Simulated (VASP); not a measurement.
A convergence study with VASP on Er (hcp): a few settings are varied, all else stays as given below, so the limit is that of these other settings. The cell's lengths are 1 % over those of the tabulated start and one atom is moved, so it is off equilibrium.

```
CELL_PARAMETERS angstrom
      1.79780    -3.11388     0.00000
      1.79780     3.11388     0.00000
      0.00000     0.00000     5.64590
ATOMIC_POSITIONS crystal
  Er 0.33333 0.66667 0.25000
  Er 0.68352 0.35019 0.75000
```

Level of theory: PBE GGA, VASP's PBE PAW potentials (set 64) (plane waves; VASP). The last row used: ADDGRID = .TRUE., 500 eV cut-off, 13×13×7 Γ-centred mesh, first-order Methfessel-Paxton smearing of 0.10 eV, potentials Er_3.

The 4f electrons are frozen in the core of the lanthanide potential, so the 4f levels and their magnetism are missing.

| setting | E (eV/atom) | pressure (GPa) | largest force (eV/Å) | plane waves |
|---|---|---|---|---|
| ADDGRID = unset, ENCUT = 200, PREC = Low | -4.4825 | -1.23 | 0.074 | 420 |
| ADDGRID = unset, ENCUT = 200, PREC = Normal | -4.4814 | -1.26 | 0.070 | 420 |
| ADDGRID = .TRUE., ENCUT = 200, PREC = Normal | -4.4813 | -1.26 | 0.070 | 420 |
| ADDGRID = unset, ENCUT = 200, PREC = Accurate | -4.4813 | -1.26 | 0.071 | 420 |
| ADDGRID = .TRUE., ENCUT = 200, PREC = Accurate | -4.4813 | -1.26 | 0.070 | 420 |
| ADDGRID = unset, ENCUT = 300, PREC = Low | -4.4915 | -0.96 | 0.074 | 758 |
| ADDGRID = unset, ENCUT = 300, PREC = Normal | -4.4903 | -0.99 | 0.071 | 758 |
| ADDGRID = .TRUE., ENCUT = 300, PREC = Normal | -4.4903 | -0.99 | 0.071 | 758 |
| ADDGRID = unset, ENCUT = 300, PREC = Accurate | -4.4903 | -0.99 | 0.071 | 758 |
| ADDGRID = .TRUE., ENCUT = 300, PREC = Accurate | -4.4903 | -0.99 | 0.071 | 758 |
| ADDGRID = unset, ENCUT = 400, PREC = Low | -4.4914 | -0.94 | 0.070 | 1164 |
| ADDGRID = unset, ENCUT = 400, PREC = Normal | -4.4910 | -0.97 | 0.071 | 1164 |
| ADDGRID = .TRUE., ENCUT = 400, PREC = Normal | -4.4910 | -0.97 | 0.071 | 1164 |
| ADDGRID = unset, ENCUT = 400, PREC = Accurate | -4.4910 | -0.97 | 0.071 | 1164 |
| ADDGRID = .TRUE., ENCUT = 400, PREC = Accurate | -4.4910 | -0.97 | 0.071 | 1164 |
| ADDGRID = unset, ENCUT = 500, PREC = Low | -4.4914 | -0.95 | 0.070 | 1641 |
| ADDGRID = unset, ENCUT = 500, PREC = Normal | -4.4912 | -0.96 | 0.071 | 1641 |
| ADDGRID = .TRUE., ENCUT = 500, PREC = Normal | -4.4912 | -0.96 | 0.071 | 1641 |
| ADDGRID = unset, ENCUT = 500, PREC = Accurate | -4.4912 | -0.96 | 0.071 | 1641 |
| ADDGRID = .TRUE., ENCUT = 500, PREC = Accurate | -4.4912 | -0.96 | 0.071 | 1641 |

Left out are rungs that failed or repeat a setting and relaxations that didn't move; long series are thinned to 24 rows.

The compound is Er in the hcp structure. The cell was not relaxed at this level, it is distorted from the ideal structure.
